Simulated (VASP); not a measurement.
These are PBEsol GGA with spin-orbit coupling, VASP's PBE PAW potentials (set 64) (plane waves; VASP 6.6.1) values and carry that method's errors.

The input files of a VASP run:

**POSCAR**
```
TiS2
5.6073150
  0.2982370482  -0.5165617829   0.0000000000
  0.2982370482   0.5165617829   0.0000000000
  0.0000000000   0.0000000000   1.0000000059
Ti S
1 2
Cartesian
  0.0000000000   0.0000000000   0.0000000000
  0.2982370482   0.1721876054   0.2550310683
  0.2982370482  -0.1721876054   0.7449689376
```

**KPOINTS_OPT**
```
k-points along high-symmetry lines
5
Line-mode
Reciprocal
  0.000000   0.000000   0.000000 ! GAMMA
  0.500000  -0.000000   0.000000 ! M

  0.500000  -0.000000   0.000000 ! M
  0.333333   0.333333   0.000000 ! K

  0.333333   0.333333   0.000000 ! K
  0.000000   0.000000   0.000000 ! GAMMA

  0.000000   0.000000   0.000000 ! GAMMA
  0.000000   0.000000   0.500000 ! A

  0.000000   0.000000   0.500000 ! A
  0.500000  -0.000000   0.500000 ! L

  0.500000  -0.000000   0.500000 ! L
  0.333333   0.333333   0.500000 ! H

  0.333333   0.333333   0.500000 ! H
  0.000000   0.000000   0.500000 ! A

  0.500000  -0.000000   0.500000 ! L
  0.500000  -0.000000   0.000000 ! M

  0.333333   0.333333   0.500000 ! H
  0.333333   0.333333   0.000000 ! K
```

KPOINTS:
```
Regular mesh
0
G
10 10 5
```

### INCAR
```
SYSTEM = TiS2
PREC = Accurate
ENCUT = 400
EDIFF = 1E-6
NELM = 100
ALGO = Normal
LREAL = .FALSE.
LASPH = .TRUE.
ISMEAR = 0
SIGMA = 0.05
GGA = PS
LMAXMIX = 4
LWAVE = .FALSE.
LCHARG = .FALSE.
LSORBIT = .TRUE.
MAGMOM = 0 0 0 0 0 0 0 0 0
GGA_COMPAT = .FALSE.
```

POTCAR, in this order: Ti_sv S (PBE.64 set). Program: vasp_ncl.

Output

### OSZICAR
```
       N       E                     dE             d eps       ncg     rms          rms(c)
DAV:   1     0.234965992392E+03    0.23497E+03   -0.96958E+03  3712   0.129E+03
DAV:   2     0.645436072789E+01   -0.22851E+03   -0.21855E+03  4008   0.396E+02
DAV:   3    -0.227536946821E+02   -0.29208E+02   -0.28019E+02  5888   0.130E+02
DAV:   4    -0.245579738789E+02   -0.18043E+01   -0.17996E+01  5328   0.284E+01
DAV:   5    -0.246527791467E+02   -0.94805E-01   -0.94796E-01  5168   0.529E+00    0.155E+01
DAV:   6    -0.221031709596E+02    0.25496E+01   -0.18303E+01  4984   0.522E+01    0.978E+00
DAV:   7    -0.214095901530E+02    0.69358E+00   -0.80539E+00  4992   0.333E+01    0.574E+00
DAV:   8    -0.211584259852E+02    0.25116E+00   -0.13072E+00  4856   0.139E+01    0.233E+00
DAV:   9    -0.211505794880E+02    0.78465E-02   -0.12146E-01  5464   0.288E+00    0.122E+00
DAV:  10    -0.211430764632E+02    0.75030E-02   -0.68077E-02  4800   0.297E+00    0.536E-01
DAV:  11    -0.211415860351E+02    0.14904E-02   -0.77707E-03  5152   0.107E+00    0.175E-01
DAV:  12    -0.211415559713E+02    0.30064E-04   -0.52421E-04  5136   0.184E-01    0.109E-01
DAV:  13    -0.211414379589E+02    0.11801E-03   -0.28568E-04  5264   0.176E-01    0.545E-02
DAV:  14    -0.211414436699E+02   -0.57110E-05   -0.34179E-05  5216   0.430E-02    0.424E-02
DAV:  15    -0.211414437715E+02   -0.10157E-06   -0.11711E-06  3592   0.901E-03
   1 F= -.21141444E+02 E0= -.21141107E+02  d E =-.672949E-03  mag=     0.0000     0.0000    -0.0000
       N       E                     dE             ncg
```

File OUTCAR:
```
------------------------ aborting loop because EDIFF is reached ----------------------------------------
  FORCE on cell =-STRESS in cart. coord.  units (eV):
  Direction    XX          YY          ZZ          XY          YZ          ZX
  --------------------------------------------------------------------------------------
  Total       -0.0419618     -0.0419618     -0.0886559      0.0000000      0.0000000     -0.0000000
  in kB       -1.2376154     -1.2376157     -2.6148058      0.0000000      0.0000000     -0.0000000
  external PRESSURE =      -1.6966789 kB  Pullay stress =       0.0000000 kB
  volume of cell :       54.32
      direct lattice vectors                 reciprocal lattice vectors
     1.672309074 -2.896524634  0.000000000     0.298987793 -0.172620662  0.000000000
     1.672309074  2.896524634  0.000000000     0.298987793  0.172620662  0.000000000
     0.000000000  0.000000000  5.607315033     0.000000000  0.000000000  0.178338473
  FREE ENERGIE OF THE ION-ELECTRON SYSTEM (eV)
  ---------------------------------------------------
  free  energy   TOTEN  =       -21.1414437715 eV

  energy  without entropy=      -21.1407708224  energy(sigma->0) =      -21.14110730

 Ion:    1  E_soc:     -0.0108728

 Ion:    2  E_soc:     -0.0021885

 Ion:    3  E_soc:     -0.0021885
```
(Selected blocks of OUTCAR.)

**OUTCAR**
```
 val. band max:        5.9585009763   @ k =   0.0000   0.0000   0.4000

 cond. band min:       5.9940441434   @ k =   0.1000   0.0000   0.0000


 Fermi energy:         5.9853729405

 k-point     1 :       0.0000    0.0000    0.0000
  band No.  band energies     occupation
      1     -51.2600      1.00000
      2     -51.2600      1.00000
      3     -28.0105      1.00000
      4     -28.0105      1.00000
      5     -27.3800      1.00000
      6     -27.3800      1.00000
      7     -27.3408      1.00000
      8     -27.3408      1.00000
      9      -8.0336      1.00000
     10      -8.0336      1.00000
     11      -6.1909      1.00000
     12      -6.1909      1.00000
     13       0.2680      1.00000
     14       0.2680      1.00000
     15       3.2198      1.00000
     16       3.2198      1.00000
     17       3.2458      1.00000
     18       3.2458      1.00000
     19       6.0034      0.30520
     20       6.0034      0.30520
     21       6.1758      0.00000
     22       6.1758      0.00000
     23       6.2350      0.00000
     24       6.2350      0.00000
     25       6.5255      0.00000
     26       6.5255      0.00000
     27       6.5282      0.00000
     28       6.5282      0.00000
     29       6.8186      0.00000
     30       6.8186      0.00000
     31       9.5521      0.00000
     32       9.5665      0.00000

 k-point     2 :       0.1000    0.0000    0.0000
  band No.  band energies     occupation
      1     -51.2584      1.00000
      2     -51.2584      1.00000
      3     -28.0152      1.00000
      4     -28.0152      1.00000
      5     -27.3821      1.00000
      6     -27.3821      1.00000
      7     -27.3503      1.00000
      8     -27.3503      1.00000
      9      -7.9052      1.00000
     10      -7.9052      1.00000
     11      -6.1611      1.00000
     12      -6.1611      1.00000
     13       0.4248      1.00000
     14       0.4248      1.00000
     15       2.9867      1.00000
     16       2.9867      1.00000
...
```

Without a dispersion term in the relaxation, distances and binding between the weakly bound layers, chains or molecules are unreliable, and so is what depends on them.

The compound is TiS2 in the 1T layered structure. It was relaxed first, which changed the volume by -5 %.
